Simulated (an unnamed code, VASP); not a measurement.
# Cross-check of SiTe2 between VASP and the unnamed code, part 2 of 2

One calculation is typed for both programs; each brings its own data sets. How far apart do they land? The cell is taken from a series of runs on this material, whose earlier steps may have relaxed, scaled, displaced or heated it; both programs get it as it stands.

VASP 6.6.1 and the unnamed code.

So far: The structure; the unnamed code: zone-centre phonons, PBE.

## (3) VASP: zone-centre phonons, PBE

Level of this step: PBE; plane waves and PAW (Si, Te) (VASP).

The same cell, functional, mesh and smearing now go to VASP, with its own data sets.

Lines of VASP's logs that name or quote its potential files are left out.

INCAR reads:

```
SYSTEM = SiTe2
PREC = Accurate
ENCUT = 500
EDIFF = 1E-08
NELM = 120
ISMEAR = 1
SIGMA = 0.2
LREAL = .FALSE.
ALGO = Normal
GGA = PE
NBANDS = 14
LORBIT = 11
LWAVE = .FALSE.
LCHARG = .FALSE.
ISIF = 2
IBRION = 8
LASPH = .TRUE.
GGA_COMPAT = .FALSE.
NELMDL = -8
KPAR = 2
```

POSCAR reads:

```
SiTe2
1.0
    3.5780412400      0.0000000000      0.0000000000
   -1.7890206200      3.2536083401      0.0000000000
    0.0000000000      0.0000000000     31.0000000000
Si Te
1 2
Direct
    0.3390618962      0.6781237924      0.3225806452
    0.6638023851      0.3276047703      0.3833032386
    0.6638023851      0.3276047703      0.2618580518
```

KPOINTS reads:

```
Automatic mesh
0
Gamma
15 15 1
0 0 0
```

Potentials, in the order of the species: Si and Te (PBE family, release 64).

Started as:

```bash
mpirun -np 2 vasp_std
```

Numbers of over 12 decimals in the logs are rounded to 6 here.

Output:

```text
[banner, memory and clock lines left out]
running    2 mpi-ranks, on    1 nodes
 distrk:  each k-point on    1 cores,    2 groups
 distr:  one band on    1 cores,    1 groups

 POSCAR found type information on POSCAR SiTe
 POSCAR found :  2 types and       3 ions
 LDA part: xc-table for (Slater+PW92), standard interpolation
 POSCAR, INCAR and KPOINTS ok, starting setup
 FFT: planning ... GRIDC
 FFT: planning ... GRID_SOFT
 FFT: planning ... GRID
 WAVECAR not read
 entering main loop
       N       E                     dE             d eps       ncg     rms          rms(c)
DAV:   1     0.102462262732E+03    0.10246E+03   -0.43130E+03  1792   0.739E+02
DAV:   2    -0.816497867035E+00   -0.10328E+03   -0.95716E+02  3006   0.122E+02
DAV:   3    -0.105717308360E+02   -0.97552E+01   -0.96183E+01  2374   0.469E+01
DAV:   4    -0.108504672612E+02   -0.27874E+00   -0.27810E+00  2398   0.987E+00
DAV:   5    -0.108601124459E+02   -0.96452E-02   -0.96446E-02  2866   0.196E+00
DAV:   6    -0.108602304602E+02   -0.11801E-03   -0.11801E-03  2522   0.181E-01
DAV:   7    -0.108602350260E+02   -0.45658E-05   -0.45656E-05  2896   0.338E-02
DAV:   8    -0.108602351020E+02   -0.75997E-07   -0.75926E-07  2536   0.337E-03    0.789E+00
DAV:   9    -0.107994984545E+02    0.60737E-01   -0.69881E-02  2242   0.191E+00    0.439E+00
DAV:  10    -0.107889894629E+02    0.10509E-01   -0.43514E-02  2428   0.120E+00    0.549E-01
DAV:  11    -0.107889181386E+02    0.71324E-04   -0.36690E-03  2414   0.377E-01    0.297E-01
DAV:  12    -0.107887402700E+02    0.17787E-03   -0.45280E-04  2716   0.128E-01    0.108E-01
DAV:  13    -0.107886504221E+02    0.89848E-04   -0.13080E-04  2452   0.624E-02    0.247E-02
DAV:  14    -0.107886680569E+02   -0.17635E-04   -0.19274E-05  2400   0.230E-02    0.181E-02
[...]
DAV:  21    -0.107889141612E+02   -0.42577E-05   -0.79660E-08  2184   0.847E-04    0.142E-04
DAV:  22    -0.107889155363E+02   -0.13752E-05   -0.13149E-08  2224   0.327E-04    0.132E-04
DAV:  23    -0.107889166491E+02   -0.11128E-05   -0.15058E-08  2150   0.327E-04    0.803E-05
DAV:  24    -0.107889171615E+02   -0.51239E-06   -0.33683E-09  1870   0.174E-04    0.330E-05
DAV:  25    -0.107889174242E+02   -0.26266E-06   -0.13183E-09  1602   0.122E-04    0.471E-05
DAV:  26    -0.107889174688E+02   -0.44608E-07    0.43050E-10  1754   0.462E-05    0.267E-05
DAV:  27    -0.107889174935E+02   -0.24698E-07    0.55171E-10  1458   0.312E-05    0.327E-06
DAV:  28    -0.107889174982E+02   -0.47154E-08    0.63122E-10  1574   0.148E-05
   1 F= -.10788917E+02 E0= -.10790001E+02  d E =0.324911E-02
 Linear response reoptimize wavefunctions to high precision
DAV:   1    -0.107889174990E+02   -0.79626E-09    0.65362E-10  1678   0.703E-06
DAV:   2    -0.107889174990E+02    0.54570E-11    0.65124E-10  1496   0.326E-06
 Linear response DOF=           6
 Linear response progress:
  Degree of freedom:   1/  6
       N       E                     dE             d eps       ncg     rms          rms(c)
RMM:   1    -0.160800404829E-01   -0.16080E-01    0.43870E-03  7303   0.717E-01
RMM:   2    -0.145685558487E-01    0.15115E-02   -0.10005E-03  4963   0.174E-01    0.607E-02
RMM:   3    -0.145512064516E-01    0.17349E-04   -0.44952E-05  4992   0.413E-02    0.346E-02
RMM:   4    -0.145477628026E-01    0.34436E-05   -0.15322E-05  5097   0.244E-02    0.438E-03
RMM:   5    -0.145386373534E-01    0.91254E-05   -0.88402E-07  5370   0.634E-03    0.168E-03
RMM:   6    -0.145336467135E-01    0.49906E-05   -0.77969E-08  5437   0.156E-03    0.541E-04
RMM:   7    -0.145337419453E-01   -0.95232E-07   -0.91764E-09  5444   0.564E-04    0.125E-04
RMM:   8    -0.145342852700E-01   -0.54332E-06   -0.55837E-09  5593   0.179E-04    0.323E-05
RMM:   9    -0.145341598019E-01    0.12547E-06   -0.29582E-09  5606   0.645E-05    0.123E-05
RMM:  10    -0.145341264150E-01    0.33387E-07   -0.79197E-10  5800   0.187E-05    0.252E-06
RMM:  11    -0.145341295591E-01   -0.31440E-08   -0.91275E-10  5491   0.906E-06    0.508E-07
 first order change of Fermi-energy  -0.32807E-03
 force on displaced ion       1 direction 1 :  -1.853   0.002   0.000
 Linear response progress:
  Degree of freedom:   2/  6
       N       E                     dE             d eps       ncg     rms          rms(c)
RMM:   1    -0.169679759391E-01   -0.16968E-01    0.59716E-03  4162   0.744E-01
RMM:   2    -0.151235289126E-01    0.18444E-02   -0.11579E-03  2848   0.186E-01    0.666E-02
RMM:   3    -0.151101125444E-01    0.13416E-04   -0.50181E-05  2862   0.436E-02    0.382E-02
RMM:   4    -0.151100167544E-01    0.95790E-07   -0.13723E-05  2948   0.237E-02    0.461E-03
RMM:   5    -0.151054187214E-01    0.45980E-05   -0.81983E-07  3078   0.598E-03    0.178E-03
RMM:   6    -0.151010996220E-01    0.43191E-05   -0.84734E-08  3062   0.157E-03    0.561E-04
RMM:   7    -0.151011667401E-01   -0.67118E-07   -0.12868E-08  3096   0.628E-04    0.143E-04
RMM:   8    -0.151016800240E-01   -0.51328E-06   -0.26264E-09  3147   0.199E-04    0.376E-05
RMM:   9    -0.151015943520E-01    0.85672E-07   -0.96201E-10  3210   0.716E-05    0.172E-05
RMM:  10    -0.151015300370E-01    0.64315E-07   -0.11021E-09  3265   0.293E-05    0.571E-06
RMM:  11    -0.151015376241E-01   -0.75870E-08   -0.15545E-09  3312   0.178E-05    0.359E-06
 first order change of Fermi-energy   0.11852E+00
 force on displaced ion       1 direction 2 :  -0.000  -2.135   0.000
 Linear response progress:
  Degree of freedom:   3/  6
       N       E                     dE             d eps       ncg     rms          rms(c)
RMM:   1    -0.337810173680E-01   -0.33781E-01    0.43830E-02  4535   0.916E-01
RMM:   2    -0.312615688135E-01    0.25194E-02   -0.21419E-03  2911   0.272E-01    0.151E-01
RMM:   3    -0.312771299257E-01   -0.15561E-04   -0.13575E-04  2915   0.711E-02    0.739E-02
RMM:   4    -0.313115024940E-01   -0.34373E-04   -0.28175E-05  3136   0.289E-02    0.214E-02
RMM:   5    -0.313051856329E-01    0.63169E-05   -0.76269E-06  3050   0.126E-02    0.999E-03
RMM:   6    -0.313141016426E-01   -0.89160E-05   -0.52529E-07  3121   0.699E-03    0.430E-03
RMM:   7    -0.313123931916E-01    0.17085E-05   -0.20475E-07  3185   0.199E-03    0.532E-04
RMM:   8    -0.313139446163E-01   -0.15514E-05   -0.23568E-08  3221   0.903E-04    0.227E-04
RMM:   9    -0.313141687926E-01   -0.22418E-06    0.16770E-08  3285   0.411E-04    0.152E-04
RMM:  10    -0.313136700806E-01    0.49871E-06   -0.28293E-08  3139   0.525E-04    0.726E-05
RMM:  11    -0.313137373548E-01   -0.67274E-07    0.11259E-09  3358   0.251E-04    0.436E-05
RMM:  12    -0.313137331187E-01    0.42361E-08   -0.10729E-08  3296   0.227E-04    0.284E-05
 first order change of Fermi-energy  -0.40884E-04
 force on displaced ion       1 direction 3 :   0.000   0.000  -1.522
 Linear response progress:
  Degree of freedom:   4/  6
       N       E                     dE             d eps       ncg     rms          rms(c)
RMM:   1    -0.379289751785E-01   -0.37929E-01    0.28288E-02  7411   0.964E-01
RMM:   2    -0.376186073736E-01    0.31037E-03   -0.16076E-03  5099   0.254E-01    0.447E-02
RMM:   3    -0.376434787409E-01   -0.24871E-04   -0.94473E-05  5081   0.582E-02    0.331E-02
RMM:   4    -0.376438542492E-01   -0.37551E-06   -0.85311E-06  5399   0.188E-02    0.192E-02
RMM:   5    -0.376466438202E-01   -0.27896E-05   -0.31283E-06  5201   0.117E-02    0.209E-03
RMM:   6    -0.376410778717E-01    0.55659E-05   -0.45968E-07  5602   0.296E-03    0.968E-04
RMM:   7    -0.376385361362E-01    0.25417E-05    0.15773E-07  5503   0.881E-04    0.565E-04
RMM:   8    -0.376365263612E-01    0.20098E-05   -0.32449E-08  5531   0.461E-04    0.184E-04
RMM:   9    -0.376368686830E-01   -0.34232E-06    0.45360E-08  5682   0.153E-04    0.606E-05
RMM:  10    -0.376369999417E-01   -0.13126E-06    0.15887E-08  5763   0.518E-05    0.200E-05
RMM:  11    -0.376370254873E-01   -0.25546E-07    0.12961E-08  5655   0.207E-05    0.380E-06
RMM:  12    -0.376370271680E-01   -0.16807E-08    0.10715E-10  5892   0.597E-06    0.820E-07
 first order change of Fermi-energy  -0.66557E-04
 force on displaced ion       2 direction 1 :  -0.782  -0.004   0.004
 Linear response progress:
  Degree of freedom:   5/  6
       N       E                     dE             d eps       ncg     rms          rms(c)
RMM:   1    -0.394984177988E-01   -0.39498E-01    0.33237E-02  4245   0.992E-01
RMM:   2    -0.391984721118E-01    0.29995E-03   -0.17327E-03  2890   0.261E-01    0.485E-02
RMM:   3    -0.392313161592E-01   -0.32844E-04   -0.10223E-04  2909   0.609E-02    0.365E-02
RMM:   4    -0.392411371530E-01   -0.98210E-05   -0.10061E-05  3061   0.204E-02    0.204E-02
RMM:   5    -0.392598772291E-01   -0.18740E-04   -0.33003E-06  3082   0.121E-02    0.490E-03
RMM:   6    -0.392579025813E-01    0.19746E-05   -0.14443E-06  3089   0.405E-03    0.197E-03
RMM:   7    -0.392551234103E-01    0.27792E-05   -0.55502E-08  3106   0.146E-03    0.551E-04
RMM:   8    -0.392539247118E-01    0.11987E-05   -0.78567E-09  3196   0.475E-04    0.126E-04
RMM:   9    -0.392541845266E-01   -0.25981E-06   -0.15818E-08  3219   0.147E-04    0.621E-05
RMM:  10    -0.392543486065E-01   -0.16408E-06   -0.22182E-08  3209   0.648E-05    0.160E-05
RMM:  11    -0.392543809212E-01   -0.32315E-07    0.27940E-09  3285   0.295E-05    0.499E-06
RMM:  12    -0.392543740518E-01    0.68694E-08    0.66909E-09  3317   0.133E-05    0.312E-06
 first order change of Fermi-energy  -0.59311E-01
 force on displaced ion       2 direction 2 :   0.000  -0.956  -0.207
 Linear response progress:
  Degree of freedom:   6/  6
       N       E                     dE             d eps       ncg     rms          rms(c)
RMM:   1    -0.819837001062E-01   -0.81984E-01    0.55803E-02  4154   0.107E+00
RMM:   2    -0.811835928069E-01    0.80011E-03   -0.26130E-03  2918   0.306E-01    0.846E-02
RMM:   3    -0.811627318725E-01    0.20861E-04   -0.19404E-04  2969   0.809E-02    0.631E-02
RMM:   4    -0.811467207159E-01    0.16011E-04   -0.47531E-05  3092   0.340E-02    0.282E-02
RMM:   5    -0.811394441173E-01    0.72766E-05   -0.17125E-05  3155   0.181E-02    0.122E-02
RMM:   6    -0.811356250877E-01    0.38190E-05   -0.32208E-06  3074   0.720E-03    0.853E-03
RMM:   7    -0.811391677019E-01   -0.35426E-05   -0.43543E-07  3152   0.343E-03    0.134E-03
RMM:   8    -0.811389167766E-01    0.25093E-06   -0.24942E-08  3162   0.962E-04    0.638E-04
RMM:   9    -0.811402121648E-01   -0.12954E-05   -0.47398E-08  3288   0.796E-04    0.320E-04
RMM:  10    -0.811407111803E-01   -0.49902E-06   -0.17828E-09  3306   0.231E-04    0.193E-04
RMM:  11    -0.811427451867E-01   -0.20340E-05   -0.54256E-08  3225   0.673E-04    0.157E-04
RMM:  12    -0.811427331633E-01    0.12023E-07    0.15332E-08  3361   0.126E-04    0.115E-04
RMM:  13    -0.811430412091E-01   -0.30805E-06    0.15550E-09  3376   0.214E-04    0.482E-05
RMM:  14    -0.811432241271E-01   -0.18292E-06    0.30825E-08  3537   0.157E-04    0.305E-05
RMM:  15    -0.811432107329E-01    0.13394E-07    0.18782E-09  3477   0.127E-04    0.238E-05
RMM:  16    -0.811432353798E-01   -0.24647E-07    0.24124E-08  3472   0.324E-05    0.145E-05
RMM:  17    -0.811432669669E-01   -0.31587E-07   -0.46776E-09  3452   0.325E-05    0.560E-06
RMM:  18    -0.811432808379E-01   -0.13871E-07    0.21147E-09  3255   0.135E-05    0.289E-06
RMM:  19    -0.811432829702E-01   -0.21324E-08    0.45834E-09  3211   0.128E-05    0.339E-06
 first order change of Fermi-energy   0.34297E+00
 force on displaced ion       2 direction 3 :  -0.000  -0.214  -3.295
 Linear response finished
```

OUTCAR, selected parts (step 3):

```text
ion  position               nearest neighbor table
   1  0.339  0.678  0.323-   2 2.83   3 2.83   2 2.84   3 2.84   2 2.84   3 2.84
   2  0.664  0.328  0.383-   1 2.83   1 2.84   1 2.84
   3  0.664  0.328  0.262-   1 2.83   1 2.84   1 2.84

  LATTYP: Found a base centered orthorhombic cell.
 ALAT       =     3.5780412400
 B/A-ratio  =     1.8186533479
 C/A-ratio  =     8.6639582723

 Subroutine GETGRP returns: Found  4 space group operations
 (whereof  2 operations were pure point group operations)

The static configuration has the point symmetry C_1h.
 The point group associated with its full space group is C_2v.

 Found     64 irreducible k-points:

   k-points           NKPTS =     64   k-points in BZ     NKDIM =     64   number of bands    NBANDS=     14

   dimension x,y,z NGX =    28 NGY =   28 NGZ =  240
   dimension x,y,z NGXF=    56 NGYF=   56 NGZF=  480

   ENCUT  =  500.0 eV  36.75 Ry    6.06 a.u.   6.52  6.77 56.52*2*pi/ulx,y,z

   NELECT =      16.0000    total number of electrons

 k-points in reciprocal lattice and weights: Automatic mesh
   0.00000000  0.00000000  0.00000000       0.004
   0.06666667  0.00000000  0.00000000       0.018
   0.13333333  0.00000000  0.00000000       0.018
   0.20000000  0.00000000  0.00000000       0.018
   0.26666667  0.00000000  0.00000000       0.018
   0.33333333  0.00000000  0.00000000       0.018
   0.40000000  0.00000000  0.00000000       0.018
   0.46666667  0.00000000  0.00000000       0.018
   0.00000000  0.06666667  0.00000000       0.009
[...]
0.00000000  0.46666667  0.00000000       0.009
   0.06666667  0.46666667  0.00000000       0.009

 average (electrostatic) potential at core
       1 -92.3519       2 -96.8379       3 -96.8379

  Total       -1.2871108     -1.4215985      0.0161586      0.0000000      0.0000000      0.0000000
  in kB       -5.7141839     -6.3112477      0.0717369      0.0000000      0.0000000      0.0000000
  external PRESSURE =      -3.9845649 kB  Pullay stress =       0.0000000 kB

  energy-cutoff  :      500.00
  volume of cell :      360.89
      direct lattice vectors                 reciprocal lattice vectors
     3.578041240  0.000000000  0.000000000     0.279482525  0.153675534  0.000000000
    -1.789020620  3.253608340  0.000000000     0.000000000  0.307351069  0.000000000
     0.000000000  0.000000000 31.000000000     0.000000000  0.000000000  0.032258065

 POSITION                                       TOTAL-FORCE (eV/Angst)
 -----------------------------------------------------------------------------------
      0.00000      2.20635     10.00000        -0.000000     -0.001561      0.000000
      1.78902      1.06590     11.88240         0.000000      0.000780      0.005609
      1.78902      1.06590      8.11760         0.000000      0.000780     -0.005609
 -----------------------------------------------------------------------------------
    total drift:                                0.000000      0.000211     -0.000002

 Eigenvectors and eigenvalues of the dynamical matrix
 ----------------------------------------------------

   1 f  =    4.593949 THz    28.864632 2PiTHz  153.237638 cm-1    18.999037 meV
             X         Y         Z           dx          dy          dz
      0.000000  2.206349 10.000000    -0.000000    0.926991   -0.000000
      1.789021  1.065898 11.882400     0.000000   -0.217375   -0.151958
      1.789021  1.065898  8.117600     0.000000   -0.217375    0.151958

   2 f  =    4.230667 THz    26.582066 2PiTHz  141.119870 cm-1    17.496626 meV
             X         Y         Z           dx          dy          dz
      0.000000  2.206349 10.000000    -0.949233   -0.000000    0.000000
      1.789021  1.065898 11.882400     0.222438    0.000000   -0.000000
      1.789021  1.065898  8.117600     0.222438    0.000000   -0.000000

   3 f  =    3.835451 THz    24.098847 2PiTHz  127.936864 cm-1    15.862142 meV
             X         Y         Z           dx          dy          dz
      0.000000  2.206349 10.000000     0.000000    0.000000    0.948741
      1.789021  1.065898 11.882400    -0.000000   -0.020244   -0.222566
      1.789021  1.065898  8.117600     0.000000    0.020244   -0.222566

   4 f  =    3.268693 THz    20.537802 2PiTHz  109.031851 cm-1    13.518221 meV
             X         Y         Z           dx          dy          dz
      0.000000  2.206349 10.000000     0.000000    0.203898   -0.000000
      1.789021  1.065898 11.882400    -0.000000   -0.048002    0.690586
      1.789021  1.065898  8.117600     0.000000   -0.048002   -0.690586

   5 f  =    1.267822 THz     7.965961 2PiTHz   42.289993 cm-1     5.243289 meV
             X         Y         Z           dx          dy          dz
      0.000000  2.206349 10.000000     0.000000    0.000000   -0.027391
      1.789021  1.065898 11.882400    -0.000000   -0.706817    0.005912
      1.789021  1.065898  8.117600     0.000000    0.706817    0.005912

   6 f  =    1.106959 THz     6.955228 2PiTHz   36.924175 cm-1     4.578012 meV
             X         Y         Z           dx          dy          dz
      0.000000  2.206349 10.000000    -0.000000    0.000000   -0.000000
      1.789021  1.065898 11.882400    -0.707107    0.000000    0.000000
      1.789021  1.065898  8.117600     0.707107   -0.000000    0.000000

   7 f/i=    0.000877 THz     0.005511 2PiTHz    0.029254 cm-1     0.003627 meV
             X         Y         Z           dx          dy          dz
      0.000000  2.206349 10.000000    -0.000000    0.000000   -0.314866
      1.789021  1.065898 11.882400    -0.000000    0.000488   -0.671140
      1.789021  1.065898  8.117600    -0.000000   -0.000487   -0.671140

   8 f/i=    0.000885 THz     0.005558 2PiTHz    0.029505 cm-1     0.003658 meV
             X         Y         Z           dx          dy          dz
      0.000000  2.206349 10.000000    -0.000000   -0.314822   -0.000000
      1.789021  1.065898 11.882400    -0.000000   -0.671151   -0.000175
      1.789021  1.065898  8.117600    -0.000000   -0.671151    0.000175

   9 f/i=    0.001298 THz     0.008155 2PiTHz    0.043292 cm-1     0.005367 meV
             X         Y         Z           dx          dy          dz
      0.000000  2.206349 10.000000     0.314575   -0.000000   -0.000000
      1.789021  1.065898 11.882400     0.671209   -0.000000   -0.000000
      1.789021  1.065898  8.117600     0.671209   -0.000000   -0.000000

 ELASTIC MODULI CONTR FROM IONIC RELAXATION (kBar)
 Direction    XX          YY          ZZ          XY          YZ          ZX
 --------------------------------------------------------------------------------
 XX         -77.5696    -12.8913    -86.6491     -0.0000      0.0000      0.0000
 YY         -12.8913    -17.7739    -51.1820     -0.0000     -0.0000     -0.0000
 ZZ         -86.6491    -51.1820   -183.3410     -0.0000      0.0000     -0.0000
 XY          -0.0000     -0.0000     -0.0000     -1.3267      0.0000      0.0000
 YZ           0.0000      0.0000      0.0000      0.0000     -3.2394      0.0000
 ZX           0.0000     -0.0000     -0.0000     -0.0000      0.0000    -55.4544
 --------------------------------------------------------------------------------
```

## (4) Side by side

Known differences besides the potentials themselves: the unnamed code cuts the interaction across the vacuum, VASP repeats the sheet without a dipole correction; the data sets hold 36 valence electrons in the unnamed code (on its PAW soft_1 files) and 16 in VASP; the cutoff is 420 eV in the unnamed code and 500 eV in VASP. Total energies have different zeros and are not compared.

Compared:

```
             quantity  unnamed  VASP  difference
optical mode 1 (cm⁻¹)    36.5   36.9        -0.4
optical mode 2 (cm⁻¹)    41.0   42.3        -1.2
optical mode 3 (cm⁻¹)   109.2  109.0     +0.11 %
optical mode 4 (cm⁻¹)   125.6  127.9     -1.83 %
optical mode 5 (cm⁻¹)   140.3  141.1     -0.59 %
optical mode 6 (cm⁻¹)   152.1  153.2     -0.75 %
```

Modes are paired by rising frequency, not by their patterns, so a pair may set unlike modes beside each other; they are those without the splitting of longitudinal modes. Where the cell holds vacuum, a pressure given here is an average over it and none of the material.

## (5) Summary of results

```
r.m.s. difference of the optical zone-centre modes, each program's sorted by frequency (zone-centre phonons, PBE) : 1.2 cm⁻¹
difference in optical mode 4 (zone-centre phonons, PBE)                                                           : -1.8 %
```

What this shows: The r.m.s. difference of the optical zone-centre modes, each program's sorted by frequency is 1.2 cm⁻¹ (zone-centre phonons, PBE). The data sets hold unlike numbers of valence electrons (36 in the unnamed code and 16 in VASP), so part of the differences may come from the potentials. Among the rows given in per cent, the largest difference of the zone-centre phonons, PBE pair is in optical mode 4, -1.8 %. Such differences can come from data sets, numerical settings and the points named under the comparisons, not from the functional's error against experiment.

[Lines on the potential files, build, host, timing and source positions are cut from VASP's logs without a mark.]

[Logs are printed without paths, hosts, clocks, repeated set-up lines and the standing remarks that a program may print on its own settings, such as how far it seeks lower states.]

[Hosts, paths, dates, database ids (printed as entryN), source tags and the programs' standing remarks are cut or masked in the printed files.]

[VASP runs that did not converge can be left out without a line of their own.]
